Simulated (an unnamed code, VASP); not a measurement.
# BP in two plane-wave programs

One calculation is typed for both programs; each brings its own data sets. How far apart do they land? The cell is generated by rule, not measured, and may not be a known phase. The structure shown is the end of the unnamed-code relaxation below.

Method: plane waves, with VASP 6.6.1 beside it; LDA, in the unnamed code.

## (1) The starting structure

It takes space group R3m (No. 160, trigonal). The conventional cell has a = 3.217 Å, b = 3.217 Å, c = 7.757 Å, α = 90.00°, β = 90.00°, γ = 120.00°. B has 4 P at 1.95 to 1.96 Å nearest. P has 4 B at 1.95 to 1.96 Å nearest. Farther neighbours are not listed.

## (2) the unnamed code: relaxation, LDA

The unnamed code runs on its default PAW (the set named soft_2) files.

This run makes the geometry at which the two programs are then compared.

The input, input.yaml:

```yaml
crystal:
  lattice:
    - [3.217, 0.0, 0.0]
    - [-1.6085, 2.786003724, 0.0]
    - [0.0, 0.0, 7.8814070448]
  atoms:
    - { symbol: B, position: [0.0, 0.0, 0.0] }
    - { symbol: P, position: [0.0, 0.0, 0.25] }
    - { symbol: B, position: [0.3333333333, 0.6666666667, 0.3333333333] }
    - { symbol: P, position: [0.3333333333, 0.6666666667, 0.5833333333] }
    - { symbol: B, position: [0.6666666667, 0.3333333333, 0.6666666667] }
    - { symbol: P, position: [0.6666666667, 0.3333333333, 0.9166666667] }
kpoints:
  mp_grid: { grid: [8, 8, 4] }
scf:
  occupations: { method: fixed }
  max_iter: 120
hamiltonian:
  xc: lda
output: {}
relax:
  f_tol: 0.01
  max_steps: 40
  cell: { fix: [a, b, angles] }
```

Run with:

```
dft run input.yaml --threads 4 --pin off --max-ram 10240MiB --backend cpu --events-out ev --progress --plain --runs-dir out
```

Numbers of over 12 decimals in the logs are rounded to 6 here.

Log:

```text
Engine: dft, x86_64-unknown-linux-gnu
Pseudopotentials: kind: paw
Pseudopotential: B, paw, valence charge 3, recommended cutoff 420 eV (normal), B.paw
Pseudopotential: P, paw, valence charge 5, recommended cutoff 420 eV (normal), P.paw
Functional definition: SPW92
  exchange = slater_x
  correlation = pw_c
Crystal: 6 atoms, lattice volume = 70.638 Å³
Basis set: ecut = 420 eV, 1395 PW (Γ)
Bands: 18, of which v1, the nominal top of the filled ones, is band 12 counted from 1 (11 counted from 0)
Symmetry: 18 space group operations
Space group: R3m (ITA 160), of the structure as read, at distance tolerance 4.1e-5 Å
k-points: 35 of 256 (time reversal used)
Non-local potential: B, projectors of the file, l = 0: 2, l = 1: 2, l = 2: 1
Non-local potential: P, projectors of the file, l = 0: 2, l = 1: 2, l = 2: 2
PAW form: soft (Blöchl's): semilocal exchange-correlation on the pseudo side does not see the compensation charge
PAW frozen core: B, regenerated for the run's functional, and the local potential with it (the file was generated under x = pbe(κ = 0.804, μ = 0.219515), c = pbe(β = 0.066725))
PAW frozen core: P, regenerated for the run's functional, and the local potential with it (the file was generated under x = pbe(κ = 0.804, μ = 0.219515), c = pbe(β = 0.066725))
PAW one-centre angular grid: B, 110 points (default); XC on 64 Gauss nodes
PAW one-centre angular grid: P, 110 points (default); XC on 64 Gauss nodes
Initial density: superposition of atomic densities (neutral atoms: chi_scale 0, normalization atom), corrected by the library's trained network
Initial wavefunctions: pseudopotential atomic-orbital guess
Functional: x = slater, c = lda
SCF iter   1: F=—  HF=-2629.857356 eV  |F-HF|=—  |Δ(HF+E_count)|=         —  Δρ=5.07e-3  dr2=1.40e-2  ethr=1.77e-3  ⟨swp⟩=5.1  Hψ=3201  notcnv=0  defer=105
preconditioner: auto → none  [insulator: Δε(μ)=1.216 eV  Ē_g=10.654 eV  n_scr=10 (ndim 8)  ℏωp=21.6 eV  f_vac=0.000  ε∞_Penn≈5.1]
SCF iter   2: F=—  HF=-2629.854640 eV  |F-HF|=—  |Δ(HF+E_count)|=   2.72e-3  Δρ=2.17e-3  dr2=1.84e-3  ethr=5.85e-5  ⟨swp⟩=2.8  Hψ=1395  notcnv=0  defer=136
SCF iter   3: F=—  HF=-2629.854266 eV  |F-HF|=—  |Δ(HF+E_count)|=   3.74e-4  Δρ=9.41e-4  dr2=3.14e-4  ethr=7.67e-6  ⟨swp⟩=2.7  Hψ=988  notcnv=0  defer=101
automatic band count: iteration 3 solves 17 bands in place of 18: the levels show a gap, and the empty bands left out lie too high to hold charge; the band table lists the bands solved (type scf.n_extra_bands for more)
SCF iter   4: F=—  HF=-2629.854213 eV  |F-HF|=—  |Δ(HF+E_count)|=   5.29e-5  Δρ=4.87e-5  dr2=1.74e-6  ethr=1.31e-6  ⟨swp⟩=1.0  Hψ=572  notcnv=0  defer=86
SCF iter   5: F=—  HF=-2629.854215 eV  |F-HF|=—  |Δ(HF+E_count)|=   2.01e-6  Δρ=1.53e-5  dr2=9.08e-8  ethr=7.23e-9  ⟨swp⟩=2.0  Hψ=992  notcnv=0  defer=79
SCF iter   6: F=-2629.854215 eV  HF=-2629.854215 eV  |F-HF|=3.71e-9  |Δ(HF+E_count)|=   2.49e-8  Δρ=2.41e-6  dr2=5.09e-9  ethr=3.79e-10  ⟨swp⟩=2.1  Hψ=2139  notcnv=0
SCF 1 converged in 6 iterations: F = -2629.854215 eV  dr2 = 5.09e-9
  greatest PAW one-centre occupation: 0.770 electrons in one spin orbital (limit 2), on the P atom at site 5 (counted from 0), in its partial waves of l = 0
relax step   1: F+E_penalty+E_count = -2629.85421513 eV  Δ(F+E_penalty+E_count) = +0.000e0 eV  max|allowed force component| = 1.220e-5 eV/Å  Δτ_max = 0.0000 Å  P = -6.414 GPa  Ω = 70.638 Å³  fix = [a, b, alpha, beta, gamma]  reactions: a -6.371, b -6.371 GPa  (6 SCF iters, dr2 threshold 1.00e-7 eV, accepted)
[...]
relax step   2: F+E_penalty+E_count = -2629.87647299 eV  Δ(F+E_penalty+E_count) = -2.226e-2 eV  max|allowed force component| = 1.410e-1 eV/Å  Δτ_max = 0.0070 Å  P = -4.158 GPa  Ω = 69.626 Å³  energy of the carried Pulay correction = +1.044e-3 eV  fix = [a, b, alpha, beta, gamma]  reactions: a -5.680, b -5.680 GPa  (5 SCF iters, dr2 threshold 6.00e-7 eV, accepted)
[...]
relax step   3: F+E_penalty+E_count = -2629.87791288 eV  Δ(F+E_penalty+E_count) = -1.440e-3 eV  max|allowed force component| = 7.143e-2 eV/Å  Δτ_max = 0.0016 Å  P = -3.973 GPa  Ω = 69.551 Å³  energy of the carried Pulay correction = +1.122e-3 eV  fix = [a, b, alpha, beta, gamma]  reactions: a -5.743, b -5.743 GPa  (4 SCF iters, dr2 threshold 6.00e-7 eV, accepted)
[...]
relax step   4: F+E_penalty+E_count = -2629.87834089 eV  Δ(F+E_penalty+E_count) = -4.280e-4 eV  max|allowed force component| = 3.813e-3 eV/Å  Δτ_max = 0.0017 Å  P = -3.923 GPa  Ω = 69.534 Å³  energy of the carried Pulay correction = +1.140e-3 eV  fix = [a, b, alpha, beta, gamma]  reactions: a -5.833, b -5.833 GPa  (3 SCF iters, dr2 threshold 4.70e-7 eV, accepted)
[...]
relax step   5: F+E_penalty+E_count = -2629.87836094 eV  Δ(F+E_penalty+E_count) = -2.005e-5 eV  max|allowed force component| = 8.089e-5 eV/Å  Δτ_max = 0.0000 Å  P = -3.887 GPa  Ω = 69.520 Å³  energy of the carried Pulay correction = +1.155e-3 eV  fix = [a, b, alpha, beta, gamma]  reactions: a -5.829, b -5.829 GPa  (4 SCF iters, dr2 threshold 2.62e-8 eV, accepted)
[...]
relax step   6: F+E_penalty+E_count = -2629.87739929 eV  Δ(F+E_penalty+E_count) = +9.616e-4 eV  max|allowed force component| = 8.105e-5 eV/Å  Δτ_max = 0.0000 Å  P = -3.905 GPa  Ω = 69.520 Å³  fix = [a, b, alpha, beta, gamma]  reactions: a -5.839, b -5.839 GPa  stress off target by 3.75e-2 GPa on what of the cell is left free  SCF on the basis re-selected at this cell (its energy is not comparable with the rows above)  (4 SCF iters)
basis re-selected at this cell: Δ(F+E_penalty+E_count) = +9.616e-4 eV, ΔP = -0.019 GPa vs the last step (what re-selecting the basis moved, of the pressure what is left beyond the Pulay correction that the steps carried, after the strain that the cell walked since its last selection, with what the two solves' SCF thresholds leave and, on support functions, any second-order correction that the steps lacked; it is no m [...]
SCF converged after 4 iterations
Free energy (F): -2629.877399 eV
Harris-Foulkes:  -2629.877399 eV  (|F-HF|=1.36e-11)
Internal energy: -2629.877399 eV  (E = F + TS)
E sigma→0 (E₀):  -2629.877399 eV
Fermi energy:    9.253644 eV
--- Per-component energies (eV) ---
  E_band       = 64.167268
  E_kinetic    = 367.348132
  E_local      = -208.640017  (includes V_loc(G=0)·N_el)
  E_nonlocal   = 140.833169
  E_hartree    = 50.615504
  E_xc         = -283.649193
  E_vxc        = -302.211443  (∫ρ·V_xc dr)
  E_paw        = -1838.078145  (= ΣΔE_a)
  E_vpaw       = -34.393562  (= ΣTr[D̂ρ^β])
  E_aug_tail   = -0.000001  (compensation charges beyond the density's cutoff)
  E_ewald      = -858.796407
  E_core_change = 0.489557  (= ΣΔE_core)
  E_smearing   = -0.000000  (= −TS)
  E_closure    = 0.000000  (closes the sum)
  Σ components = -2629.877399   (vs F -2629.877399, Δ=0.00e0)
--- Forces (eV/Å), atoms counted from 1 ---
  atom   1  B      0.00000000     0.00000000    -0.00008107
  atom   2  P     -0.00000000    -0.00000000     0.00008104
  atom   3  B      0.00000000     0.00000000    -0.00008107
  atom   4  P      0.00000000    -0.00000000     0.00008104
  atom   5  B      0.00000000     0.00000000    -0.00008107
  atom   6  P     -0.00000000    -0.00000000     0.00008104
  max |Σ_I F_I| component: 8.87e-8 eV/Å
--- Stress (GPa, compression-positive) ---
       -5.839285      -0.000000       0.000000
       -0.000000      -5.839285       0.000000
        0.000000       0.000000      -0.037490
  P = ⅓ Tr σ = -3.9054 GPa (-39.054 kbar)
--- Relaxed structure (5 steps of the walk, 5 accepted, 1 SCFs on fresh bases) ---
  F+E_penalty+E_count = -2629.87739929 eV   max|allowed force component| = 8.105e-5 eV/Å   (the final SCF, on the basis selected at the relaxed cell)
  cell:  # Å, volume = 69.5199 Å³
    - [3.217000, 0, 0]
    - [-1.608500, 2.786004, 0]
    - [0, 0, 7.756685]
  atoms:
    - { symbol: B, position: [-1.455386854981194e-19, 0, -0.000463389] }
    - { symbol: P, position: [1.4553868549811954e-19, 0, 0.250463] }
    - { symbol: B, position: [0.333333, 0.666667, 0.332870] }
    - { symbol: P, position: [0.333333, 0.666667, 0.583797] }
    - { symbol: B, position: [0.666667, 0.333333, 0.666203] }
    - { symbol: P, position: [0.666667, 0.333333, 0.917130] }
```

Wall time 6.3 s (4 threads of Intel Xeon Platinum 8375C at 2.90GHz (Ice Lake), shared host); peak memory 0.46 GiB.

In the SCF lines HF is the Harris–Foulkes energy and dr2 the Hartree energy of the density residual, in eV; the loop may stop once dr2 is under the threshold and the program's other checks hold. Hψ counts applications of the Hamiltonian.

## (3) VASP: single point, LDA

The same cell, functional (in two slightly different forms) and mesh now go to VASP, with its own data sets.

Lines of VASP's logs that name or quote its potential files are left out.

The input, INCAR:

```
SYSTEM = BP
PREC = Accurate
ENCUT = 500
EDIFF = 1E-06
NELM = 120
ISMEAR = 0
SIGMA = 0.01
LREAL = .FALSE.
ALGO = Normal
GGA = CA
NBANDS = 18
LORBIT = 11
LWAVE = .FALSE.
LCHARG = .FALSE.
ISIF = 2
LASPH = .TRUE.
GGA_COMPAT = .FALSE.
EFERMI = MIDGAP
KPAR = 2
```

The input, POSCAR:

```
BP
1.0
    3.2170000000      0.0000000000      0.0000000000
   -1.6085000000      2.7860037240      0.0000000000
    0.0000000000      0.0000000000      7.7566854937
B P
3 3
Direct
    0.0000000000      0.0000000000      0.9995366105
    0.3333333333      0.6666666667      0.3328699439
    0.6666666667      0.3333333333      0.6662032772
    0.0000000000      0.0000000000      0.2504633895
    0.3333333333      0.6666666667      0.5837967228
    0.6666666667      0.3333333333      0.9171300561
```

The input, KPOINTS:

```
Automatic mesh
0
Gamma
8 8 4
0 0 0
```

The projector-augmented-wave data sets are B and P (LDA family, release 64).

Run with:

```
mpirun -np 2 vasp_std
```

Log:

```text
[banner, memory and clock lines left out]
running    2 mpi-ranks, on    1 nodes
 distrk:  each k-point on    1 cores,    2 groups
 distr:  one band on    1 cores,    1 groups

 POSCAR found type information on POSCAR B P
 POSCAR found :  2 types and       6 ions
 LDA part: xc-table for (Slater(with rela. corr.)+CA(PZ))
 , standard interpolation
 POSCAR, INCAR and KPOINTS ok, starting setup
 FFT: planning ... GRIDC
 FFT: planning ... GRID_SOFT
 FFT: planning ... GRID
 WAVECAR not read
 entering main loop
       N       E                     dE             d eps       ncg     rms          rms(c)
DAV:   1     0.563609882315E+02    0.56361E+02   -0.10760E+04  1260   0.115E+03
DAV:   2    -0.419725445066E+02   -0.98334E+02   -0.95121E+02  1646   0.189E+02
DAV:   3    -0.456604198679E+02   -0.36879E+01   -0.36727E+01  1666   0.376E+01
DAV:   4    -0.456956708307E+02   -0.35251E-01   -0.35207E-01  1804   0.384E+00
DAV:   5    -0.456960622670E+02   -0.39144E-03   -0.39128E-03  1680   0.389E-01    0.129E+01
DAV:   6    -0.435412844025E+02    0.21548E+01   -0.43738E+00  1460   0.101E+01    0.690E+00
DAV:   7    -0.431893512979E+02    0.35193E+00   -0.93338E-01  1760   0.479E+00    0.180E+00
DAV:   8    -0.431612416240E+02    0.28110E-01   -0.87931E-02  1556   0.164E+00    0.387E-01
DAV:   9    -0.431613383096E+02   -0.96686E-04   -0.31250E-03  1748   0.351E-01    0.137E-01
DAV:  10    -0.431613054528E+02    0.32857E-04   -0.29531E-04  1528   0.931E-02    0.368E-02
DAV:  11    -0.431613175812E+02   -0.12128E-04   -0.25525E-05  1706   0.309E-02    0.454E-02
DAV:  12    -0.431613160519E+02    0.15293E-05   -0.55756E-06  1532   0.110E-02    0.497E-03
DAV:  13    -0.431613162424E+02   -0.19049E-06   -0.64821E-07   872   0.427E-03
   1 F= -.43161316E+02 E0= -.43161316E+02  d E =0.000000E+00
```

Parts of OUTCAR (step 3):

```text
ion  position               nearest neighbor table
   1  0.000  0.000  1.000-   4 1.95   6 1.96   6 1.96   6 1.96
   2  0.333  0.667  0.333-   5 1.95   4 1.96   4 1.96   4 1.96
   3  0.667  0.333  0.666-   6 1.95   5 1.96   5 1.96   5 1.96
   4  0.000  0.000  0.250-   1 1.95   2 1.96   2 1.96   2 1.96
   5  0.333  0.667  0.584-   2 1.95   3 1.96   3 1.96   3 1.96
   6  0.667  0.333  0.917-   3 1.95   1 1.96   1 1.96   1 1.96

  LATTYP: Found a hexagonal cell.
 ALAT       =     3.2170000000
 C/A-ratio  =     2.4111549561

 Subroutine GETGRP returns: Found  6 space group operations
 (whereof  6 operations were pure point group operations)

The static configuration has the point symmetry C_3v.

 Found     35 irreducible k-points:

   k-points           NKPTS =     35   k-points in BZ     NKDIM =     35   number of bands    NBANDS=     18

   dimension x,y,z NGX =    24 NGY =   24 NGZ =   60
   dimension x,y,z NGXF=    48 NGYF=   48 NGZF=  120

   ENCUT  =  500.0 eV  36.75 Ry    6.06 a.u.   5.87  5.87 14.14*2*pi/ulx,y,z

   NELECT =      24.0000    total number of electrons

 k-points in reciprocal lattice and weights: Automatic mesh
   0.00000000  0.00000000  0.00000000       0.004
   0.12500000  0.00000000  0.00000000       0.023
   0.25000000  0.00000000  0.00000000       0.023
   0.37500000 -0.00000000  0.00000000       0.023
   0.50000000  0.00000000  0.00000000       0.012
   0.12500000  0.12500000  0.00000000       0.023
   0.25000000  0.12500000  0.00000000       0.047
   0.37500000  0.12500000  0.00000000       0.047
   0.25000000  0.25000000  0.00000000       0.023
[...]
0.25000000  0.25000000  0.50000000       0.023
   0.37500000  0.25000000  0.50000000       0.023

 average (electrostatic) potential at core
       1 -29.8869       2 -29.8869       3 -29.8869       4 -82.1734       5 -82.1734
       6 -82.1734

 E-fermi :   8.1489

 k-point     1 :       0.0000    0.0000    0.0000
  band No.  band energies     occupation
    ...
      8       5.9300      2.00000
      9       5.9300      2.00000
     10       7.4601      2.00000
     11       7.4601      2.00000
     12       7.5918      2.00000
     13      10.8092      0.00000
     14      10.8092      0.00000
     15      11.0560      0.00000
     16      11.2377      0.00000
     17      11.2377      0.00000
    ...

 k-point     2 :       0.1250    0.0000    0.0000
  band No.  band energies     occupation
    ...
      8       5.1379      2.00000
      9       5.9205      2.00000
     10       6.0280      2.00000
     11       6.8251      2.00000
     12       7.2412      2.00000
     13      10.8815      0.00000
     14      11.0069      0.00000
     15      11.6525      0.00000
     16      11.7103      0.00000
     17      11.7705      0.00000
    ...

 k-point     3 :       0.2500    0.0000    0.0000
  band No.  band energies     occupation
    ...
      8       3.4416      2.00000
      9       4.1494      2.00000
     10       5.5131      2.00000
     11       5.8508      2.00000
     12       6.3773      2.00000
     13       9.6922      0.00000
     14      11.1371      0.00000
     15      11.2517      0.00000
     16      12.3988      0.00000
     17      12.6715      0.00000
    ...

  Total       -2.5745160     -2.5745160     -0.0544912      0.0000000      0.0000000      0.0000000
  in kB      -59.3331269    -59.3331269     -1.2558213      0.0000000      0.0000000      0.0000000
  external PRESSURE =     -39.9740250 kB  Pullay stress =       0.0000000 kB

  energy-cutoff  :      500.00
  volume of cell :       69.52
      direct lattice vectors                 reciprocal lattice vectors
     3.217000000  0.000000000  0.000000000     0.310848617  0.179468533  0.000000000
    -1.608500000  2.786003724  0.000000000     0.000000000  0.358937065  0.000000000
     0.000000000  0.000000000  7.756685494     0.000000000  0.000000000  0.128921045

 POSITION                                       TOTAL-FORCE (eV/Angst)
 -----------------------------------------------------------------------------------
      0.00000      0.00000      7.75309        -0.000000      0.000000      0.000913
     -0.00000      1.85734      2.58197        -0.000000      0.000000      0.000913
      1.60850      0.92867      5.16753        -0.000000      0.000000      0.000913
      0.00000      0.00000      1.94277         0.000000     -0.000000     -0.000913
     -0.00000      1.85734      4.52833         0.000000     -0.000000     -0.000913
      1.60850      0.92867      7.11389         0.000000     -0.000000     -0.000913
 -----------------------------------------------------------------------------------
    total drift:                               -0.000000      0.000000      0.000052

  FREE ENERGIE OF THE ION-ELECTRON SYSTEM (eV)
  ---------------------------------------------------
  free  energy   TOTEN  =       -43.1613162424 eV

  energy  without entropy=      -43.1613162424  energy(sigma->0) =      -43.16131624

 total charge
# of ion       s       p       d       tot
------------------------------------------
    1        0.662   1.291   0.000   1.953
    2        0.662   1.291   0.000   1.953
    3        0.662   1.291   0.000   1.953
    4        0.994   1.587   0.000   2.581
    5        0.994   1.587   0.000   2.581
    6        0.994   1.587   0.000   2.581
--------------------------------------------------
tot          4.969   8.633   0.000  13.602

[... 3 further parts left out ...]
```

The run ends at a pressure of -4.00 GPa, with forces up to 9.1e-4 eV/Å.

## (4) Comparison

Known differences besides the potentials themselves: the two LDA forms differ slightly; fixed occupations in the unnamed code, narrow Gaussian smearing in VASP; the cutoff is 420 eV in the unnamed code and 500 eV in VASP; VASP's log shows a relativistic correction to its local exchange, the unnamed code's none; the unnamed code's pressure holds a Pulay correction, VASP's none. Total energies have different zeros and are not compared.

The two programs side by side:

| quantity | unnamed code | VASP | difference |
| --- | --- | --- | --- |
| pressure (GPa) | -3.91 | -4.00 | +0.09 |
| gap on the k mesh (eV) | 1.115 | 1.114 | 0.000 |

A gap on the mesh is an upper bound, since the band edges may lie between its points.

## (5) Outcome

```
difference in gap on the k mesh (single point, LDA) : 4.2e-4 eV
```

**Reading.** The difference in gap on the k mesh is 4.2e-4 eV (single point, LDA), within the 0.08 eV picked in this series as the mark of a large difference. How closely two codes agree says nothing of how well the functional describes the real material.

[Lines on the potential files, build, host, timing and source positions are cut from VASP's logs without a mark.]

[Logs are printed without paths, hosts, clocks, repeated set-up lines and the standing remarks that a program may print on its own settings, such as how far it seeks lower states.]

[Hosts, paths, dates, database ids (printed as entryN), source tags and the programs' standing remarks are cut or masked in the printed files.]

[VASP runs that did not converge can be left out without a line of their own.]
